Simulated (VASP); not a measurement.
# ZrAs (P6mm) in VASP: a series of runs, part 2 of 2

VASP 6.6.1. The steps go on from the part before.

### 4 Relaxation of cell and atoms, BLYP+D3(BJ)

The input, INCAR:

```
SYSTEM = ZrAs
PREC = Accurate ; ENCUT = 500
EDIFF = 1E-7 ; ISMEAR = -1
SIGMA = 0.05 ; LREAL = .FALSE.
LASPH = .TRUE. ; NELM = 120
ALGO = Normal ; ISIF = 3
LWAVE = .FALSE. ; LCHARG = .FALSE.
GGA = B5 ; ALDAX = 1.0
AGGAX = 1.0 ; AGGAC = 1.0
ALDAC = 0.0 ; IVDW = 12
VDW_S6 = 1.0 ; VDW_S8 = 2.6996
VDW_A1 = 0.4298 ; VDW_A2 = 4.2359
IBRION = 2 ; NSW = 60
EDIFFG = -0.01 ; GGA_COMPAT = .FALSE.
NELMIN = 4
```

The input, KPOINTS:

```
regular mesh
0
G
  10 10 5
  0 0 0
```

The input, POSCAR:

```
ZrAs
1.0
    2.9485508000      0.0000000000      0.0000000000
   -1.4742754000      2.5535199000      0.0000000000
    0.0000000000      0.0000000000      5.8100822700
Zr As
1 1
Direct
    0.0000000000      0.0000000000      0.3886288900
    0.0000000000      0.0000000000      0.9860846100
```

Potentials or basis: VASP PAW PBE potentials, release 64 (Zr_sv, As).

Launch:

```console
> cat potpaw_PBE.64/Zr_sv/POTCAR potpaw_PBE.64/As/POTCAR > POTCAR
> mpirun -np 1 vasp_std > vasp.out
```

OUTCAR:

```text
SYSTEM = ZrAs
   PREC = Accurate
   ENCUT = 500
   EDIFF = 1E-7
   ISMEAR = -1
   LREAL = .FALSE.
   LASPH = .TRUE.
   NELM = 120
   ISIF = 3
   GGA = B5
   IVDW = 12
   IBRION = 2
   NSW = 60
   EDIFFG = -0.01
   NELMIN = 4
 IVDW          = 12

 ion  position               nearest neighbor table
   1  0.000  0.000  0.389-   2 2.34
   2  0.000  0.000  0.986-   1 2.34

  LATTYP: Found a hexagonal cell.
 ALAT       =     2.9485508000
 C/A-ratio  =     1.9704874239

  Lattice vectors:

 A1 = (   2.9485508000,   0.0000000000,   0.0000000000)
 A2 = (  -1.4742754000,   2.5535199000,   0.0000000000)
 A3 = (   0.0000000000,   0.0000000000,   5.8100822700)

Analysis of symmetry for initial positions (statically):
[... 663 lines left out ...]
--------------------------------------- Ionic step       16  -------------------------------------------

 number of electron      17.0000000 magnetization

------------------------ aborting loop because EDIFF is reached ----------------------------------------
[... 75 lines left out ...]
--------------------------------------- Ionic step       18  -------------------------------------------

 number of electron      17.0000000 magnetization

 Free energy of the ion-electron system (eV)
  ---------------------------------------------------
  ext. energy  EPLUGINS =         0.00000000
  ---------------------------------------------------
  free energy    TOTEN  =       -10.89434704 eV

  energy without entropy =      -10.87758733  energy(sigma->0) =      -10.88596718

 E-fermi :   8.0321     XC(G=0): -10.0814

 val. band max:        8.0095280399   @ k =   0.4000   0.1000   0.4000
 cond. band min:       8.0465426817   @ k =   0.3000   0.3000   0.0000
 fundamental gap:      0.0370146419
 Fermi energy:         8.0320780833

 k-point     1 :       0.0000    0.0000    0.0000
  band No.  band energies     occupation
      1     -40.7494      2.00000
      2     -19.0066      2.00000
      3     -18.2873      2.00000
      4     -18.2873      2.00000
      5      -5.1057      2.00000
      6       4.3922      2.00000
      7       4.5515      2.00000
      8       9.1363      0.00000
      9       9.1363      0.00000
     10      10.0100      0.00000
     11      11.6789      0.00000
     12      11.6789      0.00000
[... 378 lines left out ...]
  FREE ENERGIE OF THE ION-ELECTRON SYSTEM (eV)
  ---------------------------------------------------
  free  energy   TOTEN  =       -13.2443073645 eV

  energy  without entropy=      -13.2275476560  energy(sigma->0) =      -13.23592751

 reached required accuracy - stopping structural energy minimisation
```

CONTCAR:

```text
ZrAs
   1.00000000000000
     3.0561973627474459    0.0000000000000000    0.0000000000000000
    -1.5280986813737230    2.6467445582853730    0.0000000000000000
     0.0000000000000000   -0.0000000000000000    5.3663503043702905
  Zr              As
     1     1
Direct
     0.0000000000000000    0.0000000000000000    0.4373568384853042
     0.0000000000000000    0.0000000000000000    0.9373566615146940

  0.00000000E+00  0.00000000E+00  0.00000000E+00
  0.00000000E+00  0.00000000E+00  0.00000000E+00
```

Wall time 9.2 min (1 thread of Intel Xeon 8481C, shared host); peak memory 0.19 GiB.

Results:

* Free energy: -13.2443 eV
* Relaxed volume: 21.70 Å³/atom
* Relaxed cell: a = 3.056 Å, b = 3.056 Å, c = 5.366 Å, α = 90.00°, β = 90.00°, γ = 120.00°
* Space group after relaxing (to 0.1 Å): P6/mmm (No. 191)
* Energy gained by relaxing: 644.6 meV/atom
* Ionic steps: 18
* Pressure after relaxing: 0.0 GPa
* Band gap on the k mesh: zero (an odd number of electrons rules out a gap without spin polarisation)
* Dispersion energy per atom: -1.175 eV

The path:
```csv
step,energy change (eV),largest force (eV/Å),pressure (GPa),volume (Å³)
1,0.0000,5.2410,13.31,43.75
2,0.0059,0.1010,-11.59,56.05
3,-0.6519,0.5518,-5.00,48.47
4,-0.6647,0.7493,-4.03,47.98
5,-0.6684,0.9941,-2.89,47.46
6,-0.9413,1.2288,-2.67,45.67
7,-0.6733,2.2198,17.09,39.90
8,-1.0571,1.6550,-0.46,44.38
9,-1.2138,1.1571,4.11,42.18
10,-1.2261,0.7199,3.72,42.48
11,-1.2497,0.1350,3.57,42.35
12,-1.2884,0.1078,0.10,43.41
13,-1.2886,0.1057,-0.16,43.51
14,-1.2886,0.1062,-0.09,43.48
15,-1.2889,0.0626,-0.02,43.44
16,-1.2891,0.0035,0.10,43.37
17,-1.2891,0.0023,0.09,43.37
18,-1.2891,0.0000,-0.01,43.41
```

Final structure:
```
Zr As
1.0
     3.05620    0.00000    0.00000
    -1.52810    2.64674    0.00000
     0.00000    0.00000    5.36635
Zr As
1 1
Direct
  0.00000 0.00000 0.43736
  0.00000 0.00000 0.93736
```

Levels at points of the mesh, in eV from the Fermi level:
| k point | band 5 | band 6 | band 7 | band 8 | band 9 | band 10 | band 11 | band 12 |
| --- | --- | --- | --- | --- | --- | --- | --- | --- |
| (0.00, 0.00, 0.00) | -13.14 | -3.64 | -3.48 | 1.10 | 1.10 | 1.98 | 3.65 | 3.65 |
| (0.50, 0.00, 0.00) | -10.11 | -5.01 | -2.36 | -1.56 | -0.69 | 1.82 | 2.60 | 3.34 |

Caveat: the dispersion term is far too large for a dense solid, which distorts pressure and volume; the PAW data sets were made with another functional, which shifts forces and pressure a little; an odd number of electrons without spin polarisation forces a metal; a magnetic or distorted state may lie lower.

### 5 Summary

```csv
level,gap on the mesh (eV),pressure (GPa),relaxed volume (Å³/atom)
RPBE+D4,none,0.0,21.92
PBE,none,0.0,22.58
BLYP+D3(BJ),none,0.0,21.70
```

Alike in all rows: task relaxation of cell and atoms; potentials or basis VASP PAW PBE potentials, release 64 (Zr_sv, As); no spin polarisation; cell relaxed; k mesh 10 × 10 × 5; cutoff (eV) 500; smearing fermi-dirac 0.05 eV.

Caveats: an odd number of electrons without spin polarisation forces a metal; a magnetic or distorted state may lie lower; the PAW data sets were made with another functional, which shifts forces and pressure a little (at least some runs); the dispersion term is far too large for a dense solid, which distorts pressure and volume (at least some runs).

Total energies depend on the potentials used, so only differences within one code and one set of settings carry meaning.

The gap in the log of VASP goes by the Fermi energy; the results here count the filled bands.